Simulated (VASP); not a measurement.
Output of a VASP run:

### OSZICAR
```
       N       E                     dE             d eps       ncg     rms          rms(c)
DAV:   1     0.289012334233E+03    0.28901E+03   -0.10970E+04   312   0.897E+02
DAV:   2     0.459960929077E+02   -0.24302E+03   -0.24063E+03   406   0.212E+02
DAV:   3    -0.202580194238E+01   -0.48022E+02   -0.47595E+02   408   0.873E+01
DAV:   4    -0.342823835305E+01   -0.14024E+01   -0.14008E+01   324   0.200E+01
DAV:   5    -0.349662410262E+01   -0.68386E-01   -0.68377E-01   426   0.360E+00    0.244E+00
DAV:   6    -0.337530931687E+01    0.12131E+00   -0.36830E-01   312   0.158E+00    0.121E+00
DAV:   7    -0.335775503076E+01    0.17554E-01   -0.13561E-01   324   0.874E-01    0.329E-01
DAV:   8    -0.335624947943E+01    0.15056E-02   -0.18901E-02   300   0.512E-01    0.877E-02
DAV:   9    -0.335627292570E+01   -0.23446E-04   -0.11528E-03   312   0.141E-01    0.656E-02
DAV:  10    -0.335682314115E+01   -0.55022E-03   -0.14055E-03   294   0.153E-01    0.309E-02
DAV:  11    -0.335709439279E+01   -0.27125E-03   -0.41718E-04   324   0.566E-02    0.243E-02
DAV:  12    -0.335744092143E+01   -0.34653E-03   -0.37760E-04   282   0.678E-02    0.131E-02
DAV:  13    -0.335747310739E+01   -0.32186E-04   -0.61495E-05   228   0.246E-02    0.957E-03
DAV:  14    -0.335754126600E+01   -0.68159E-04   -0.44924E-05   192   0.261E-02    0.340E-03
DAV:  15    -0.335755029795E+01   -0.90320E-05   -0.76677E-06   210   0.914E-03
   1 F= -.33575503E+01 E0= -.33585929E+01  d E =-.335755E+01
```

### OUTCAR
```
------------------------ aborting loop because EDIFF is reached ----------------------------------------
  FORCE on cell =-STRESS in cart. coord.  units (eV):
  Direction    XX          YY          ZZ          XY          YZ          ZX
  --------------------------------------------------------------------------------------
  Total       -0.5511870     -0.5511870      0.1540567      0.0000000      0.0000000      0.0000000
  in kB       -1.0394530     -1.0394530      0.2905271      0.0000000      0.0000000      0.0000000
  external PRESSURE =      -0.5961263 kB  Pullay stress =       0.0000000 kB
  volume of cell :      849.58
      direct lattice vectors                 reciprocal lattice vectors
     5.672386350  0.000000000  0.000000000     0.176292646  0.000000000  0.000000000
     0.000000000  5.672386350  0.000000000     0.000000000  0.176292646  0.000000000
     0.000000000  0.000000000 26.404205489     0.000000000  0.000000000  0.037872755
 POSITION                                       TOTAL-FORCE (eV/Angst)
 -----------------------------------------------------------------------------------
      2.83619      0.00000      8.94780         0.000000      0.000000     -0.016851
      0.00000      2.83619     11.78401         0.000000      0.000000     -0.012584
      2.83619      0.00000     14.62019        -0.000000      0.000000      0.012584
      0.00000      2.83619     17.45640         0.000000      0.000000      0.016851
 -----------------------------------------------------------------------------------
    total drift:                                0.000000      0.000000      0.000000
  FREE ENERGIE OF THE ION-ELECTRON SYSTEM (eV)
  ---------------------------------------------------
  free  energy   TOTEN  =        -3.3575502980 eV

  energy  without entropy=       -3.3606780408  energy(sigma->0) =       -3.35859288

 reached required accuracy - stopping structural energy minimisation
```
(Selected blocks of OUTCAR.)

### POSCAR
```
Rb(100) slab
1
    5.6723863502    -0.0000000000     0.0000000000
   -0.0000000000     5.6723863502     0.0000000000
   -0.0000000000     0.0000000000    26.4042054887
Rb
4
Direct
  0.5000000000   0.0000000000   0.3388780000
  0.0000000000   0.5000000000   0.4462930000
  0.5000000000   0.0000000000   0.5537070000
  0.0000000000   0.5000000000   0.6611220000
```

Reconstruct the remaining input files.

One answer among several that fit: the input of the run itself, PBE GGA, plane waves, VASP's PBE PAW potentials (set 64).

**INCAR**
```
SYSTEM = Rb(100) slab
PREC = Normal
ENCUT = 400
EDIFF = 1E-5
NELM = 100
ALGO = Normal
LREAL = .FALSE.
LASPH = .TRUE.
ISMEAR = 1
SIGMA = 0.1
GGA = PE
LMAXMIX = 4
LWAVE = .TRUE.
LCHARG = .FALSE.
NELMIN = 4
LDIPOL = .TRUE.
IDIPOL = 3
DIPOL = 0.5 0.5 0.5
IBRION = 2
ISIF = 2
NSW = 50
EDIFFG = -0.03
```

### KPOINTS
```
K-points
0
G
5 5 1
```

POTCAR, in this order: Rb_sv (PBE.64 set). Program: vasp_std.

The cell is a thin slab with vacuum, built from Rb (bcc): (100) face.
